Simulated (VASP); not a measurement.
# NaH20ClO10 in VASP: a series of runs, part 2 of 2

VASP 6.6.1.

### 4 Single point, r2SCAN+D3(BJ)

The input, POSCAR:

```
NaH20ClO10
1.0
    7.6471670000      0.0000000000      0.0000000000
    0.0000000000      7.6471670000      0.0000000000
    0.0000000000      0.0000000000      7.6471670000
O H Na Cl
10 20 1 1
Direct
    0.4831200888      0.7457402199      0.2311051923
    0.1374888243      0.5753895528      0.1580716100
    0.3702678391      0.3170455150      0.5870670799
    1.0039796437      0.3903275553      0.4982106445
    1.0170563818      0.2534141075      0.0452324371
    0.8286205859      0.7129699142      0.3669071174
    0.6706012828      0.8803783153      0.9630886837
    0.3918706104      0.8744153227      0.5604559179
    0.1237974795      0.0840572725      0.7429810281
    0.4501405553      0.2160407900      0.1516640084
    0.4483098120      0.8149423179      0.3315868478
    0.5424754030      0.8289082741      0.1626615451
    0.2551271602      0.6293180206      0.1440533468
    0.0638929423      0.6653052039      0.2094893442
    0.3640694652      0.4135518421      0.6710197384
    0.4839046931      0.2670269918      0.5781356678
    0.9302006874      0.4875269495      0.4564696966
    0.9232046325      0.2904735832      0.5163742338
    1.0237124415      0.3757731458      0.0302464952
    1.0618049795      0.2157269483     -0.0662598319
    0.8326089910      0.8113462149      0.4559204736
    0.7091645834      0.6886864116      0.3375236869
    0.6948978622      0.9626440746      0.8665169729
    0.7321273355      0.7867357938      0.9206023616
    0.4935945560      0.9404920803      0.5917354754
    0.2915197223      0.9106378872      0.6275788145
    0.0089837191      0.0886210540      0.6853126132
    0.2024279057      0.1608831087      0.6875618121
    0.4623934589      0.1758036669      0.0314103249
    0.5681581166      0.2038140399      0.2014340736
    0.2043371094      0.3122986591      0.3010657411
    0.7242420625      0.0965194039      0.5888716697
```

The input, INCAR.step1:

```
PREC = Accurate ; ENCUT = 520
ISMEAR = -1 ; SIGMA = 0.02
LREAL = Auto ; LASPH = True
NELM = 60 ; NBANDS = 69
GGA = PE ; ALGO = Normal
EDIFF = 1E-4 ; LWAVE = True
LCHARG = False
```

The input, INCAR.step2:

```
PREC = Accurate ; ENCUT = 520
EDIFF = 1E-6 ; ISMEAR = -1
SIGMA = 0.02 ; LREAL = Auto
LASPH = True ; NELM = 60
ALGO = Normal ; ISIF = 2
LWAVE = False ; LCHARG = True
METAGGA = R2SCAN ; LMIXTAU = True
IVDW = 12 ; VDW_S6 = 1.0
VDW_S8 = 0.78981345 ; VDW_A1 = 0.49484001
VDW_A2 = 5.73083694 ; LELF = True
LVHAR = True ; NBANDS = 69
ISTART = 1
```

The input, KPOINTS:

```
regular mesh
0
Gamma
  1 1 1
```

Launch:

```
$ cat potpaw_PBE.64/O/POTCAR potpaw_PBE.64/H/POTCAR potpaw_PBE.64/Na_pv/POTCAR potpaw_PBE.64/Cl/POTCAR > POTCAR
$ cp INCAR.step1 INCAR
$ mpirun -np 1 vasp_gam > vasp.out
$ cp INCAR.step2 INCAR
$ mpirun -np 1 vasp_gam > vasp.out
```

It took 2.2 min on 1 thread of Intel Xeon 6975P-C (Granite Rapids), shared host; peak memory 0.55 GiB.

It converged, with:

```
Free energy                : -171.2083 eV
Pressure                   : -0.1 GPa
Largest force              : 3.205 eV/Å
Band gap on the k mesh     : 5.31 eV, direct
Dispersion energy per atom : -0.016 eV
```

Forces in eV/Å, atoms in the order of the input:
```
O   -0.700 -0.878  0.997
O    1.007  0.622 -0.151
O   -1.649  0.646  0.169
O   -0.911 -0.270 -0.057
O   -0.028 -0.682  0.367
O    1.513  0.968  1.561
O   -1.005  2.906 -0.185
O   -0.485 -0.901 -0.731
O   -1.297 -1.354  0.761
O    0.906 -0.227 -0.083
H   -0.520 -0.249  0.655
H    0.867  0.829 -1.580
H   -0.799 -0.145  0.241
H   -0.059 -0.132  0.024
H    0.451 -0.586 -0.678
H    1.263 -0.161  0.389
H    0.270 -0.251  0.195
H    0.188  0.826 -0.029
H   -0.080  1.579  0.356
H    0.097 -1.045 -0.456
H   -0.501 -1.375 -1.458
H   -0.893  0.309 -0.154
H   -0.371  0.095  0.585
H    1.462 -2.796 -0.562
H    0.369  0.517  0.396
H   -0.010  0.282  0.262
H    0.474  0.092  0.150
H    0.902  1.316 -1.095
H   -0.099  0.070  0.496
H   -0.733  0.060 -0.318
Na   0.141 -0.013 -0.120
Cl   0.233 -0.050  0.052
```

Stress tensor (GPa, compression positive):
```
-0.19 -0.10 -0.82
-0.10  0.49 -0.44
-0.82 -0.44 -0.70
```

Levels at points of the mesh, in eV from the valence-band top:
```
           k point  band 43  band 44  band 45  band 46  band 47  band 48  band 49  band 50  band 51  band 52
(0.00, 0.00, 0.00)    -0.26    -0.17    -0.11    -0.10     0.00     5.31     7.58     7.90     8.04     8.38
```

Caveat: the PAW data sets were made with another functional, which shifts forces and pressure a little. r2SCAN opens gaps a little over a GGA but as a rule still falls short of measured ones.

### 5 Single point, r2SCAN+D3(BJ)

The input, POSCAR:

```
NaH20ClO10
1.0
    7.6471670000      0.0000000000      0.0000000000
    0.0000000000      7.6471670000      0.0000000000
    0.0000000000      0.0000000000      7.6471670000
O H Na Cl
10 20 1 1
Direct
    0.4847416043      0.7391626206      0.2221476267
    0.1443933420      0.5855763317      0.1641522933
    0.3690124722      0.3142078629      0.5696096345
    0.9863783542      0.4022404637      0.5045659393
    1.0246147364      0.2463134387      0.0599699209
    0.8316413124      0.7138722091      0.3662663572
    0.6921779007      0.8741407112      0.9578710652
    0.3876991309      0.8622278028      0.5532375584
    0.1255105322      0.0835995866      0.7405356781
    0.4551620227      0.2138438980      0.1608438785
    0.4432621911      0.8082208745      0.3247607905
    0.5321709334      0.8260052383      0.1403133997
    0.2425996451      0.6666782614      0.1647407465
    0.0611075971      0.6634875373      0.2210884109
    0.3745700859      0.4292308511      0.6258265316
    0.4941830092      0.2759976342      0.5767103033
    0.9243161553      0.5021859729      0.4582612097
    0.9021903144      0.3172808963      0.5409977316
    1.0408298916      0.3682147912      0.0291088190
    1.0595034736      0.1853235322     -0.0490508446
    0.8135823371      0.8147984737      0.4415883686
    0.7165921707      0.6801211481      0.3228385100
    0.6995401042      0.9642263599      0.8730553419
    0.7482248001      0.7818712472      0.8921866098
    0.4911230525      0.9343721668      0.5706034666
    0.2938604584      0.9276376467      0.6121744170
    0.0125928988      0.0705882322      0.6920079031
    0.1830874100      0.1789943910      0.6722620285
    0.4693241301      0.2273521685      0.0363010249
    0.5695834810      0.1971579802      0.2116077758
    0.1987141120      0.3177908891      0.3073425754
    0.7223067052      0.0962709458      0.5868447753
```

The input, INCAR.step1:

```
SYSTEM = NaH20ClO10
ALGO = Normal
EDIFF = 1E-4
ENCUT = 520
GGA = PE
ISMEAR = -1
LASPH = .TRUE.
LCHARG = .FALSE.
LREAL = Auto
LWAVE = .TRUE.
NBANDS = 69
NELM = 80
PREC = Accurate
SIGMA = 0.02
```

The input, INCAR.step2:

```
SYSTEM = NaH20ClO10
ALGO = Normal
EDIFF = 1E-6
ENCUT = 520
ISIF = 2
ISMEAR = -1
ISTART = 1
IVDW = 12
LASPH = .TRUE.
LCHARG = .FALSE.
LMIXTAU = .TRUE.
LREAL = Auto
LWAVE = .FALSE.
METAGGA = R2SCAN
NBANDS = 69
NELM = 80
PREC = Accurate
SIGMA = 0.02
VDW_A1 = 0.49484001
VDW_A2 = 5.73083694
VDW_S6 = 1.0
VDW_S8 = 0.78981345
```

The input, KPOINTS:

```
k-points
0
G
  1 1 1
  0 0 0
```

Launch:

```
$ cat potpaw_PBE.64/O/POTCAR potpaw_PBE.64/H/POTCAR potpaw_PBE.64/Na_pv/POTCAR potpaw_PBE.64/Cl/POTCAR > POTCAR
$ cp INCAR.step1 INCAR
$ mpirun -np 1 vasp_gam > vasp.out
$ cp INCAR.step2 INCAR
$ mpirun -np 1 vasp_gam > vasp.out
```

It took 2.2 min on 1 thread of Intel Xeon 6975P-C (Granite Rapids), shared host; peak memory 0.55 GiB.

Results (log left out):

| Quantity | Value |
| --- | --- |
| Free energy | -171.6490 eV |
| Pressure | -0.9 GPa |
| Largest force | 2.033 eV/Å |
| Band gap on the k mesh | 5.30 eV, direct |
| Dispersion energy per atom | -0.016 eV |

Forces in eV/Å, atoms in the order of the input:
```
O   -0.299  0.914  0.551
O   -0.148  0.968  0.404
O    1.208  0.601  0.520
O    0.954  0.136 -0.096
O    0.334 -0.099 -0.743
O    0.314 -0.339  0.271
O    0.191 -0.801  0.256
O   -0.452  0.262  0.052
O    1.848  0.842 -0.094
O   -0.238  0.005  0.179
H    0.127 -0.585 -0.415
H    0.022 -0.470 -0.006
H    0.888 -0.484 -0.344
H   -0.717 -0.531 -0.027
H   -0.396 -0.414 -0.363
H   -0.926 -0.234 -0.174
H   -0.281  0.434 -0.019
H   -0.725 -0.426  0.130
H   -0.093  0.123  0.169
H   -0.175  0.025  0.598
H   -0.104 -0.055 -0.212
H   -0.166  0.422 -0.150
H   -0.160  1.290 -0.723
H   -0.067 -0.359  0.409
H    0.128  0.030  0.109
H    0.268 -0.378 -0.145
H   -1.428 -0.123 -0.592
H   -0.319 -0.625  0.616
H    0.173 -0.081  0.123
H    0.059  0.010 -0.172
Na   0.112 -0.038 -0.160
Cl   0.068 -0.020  0.048
```

Stress tensor (GPa, compression positive):
```
-0.53  0.38  0.36
 0.38 -0.91 -0.65
 0.36 -0.65 -1.19
```

Levels at points of the mesh, in eV from the valence-band top:
```tsv
k point	band 45	band 46	band 47	band 48	band 49	band 50
(0.00, 0.00, 0.00)	-0.18	-0.11	0.00	5.30	7.65	7.93
```

Caveat: the PAW data sets were made with another functional, which shifts forces and pressure a little. r2SCAN opens gaps a little over a GGA but as a rule still falls short of measured ones.
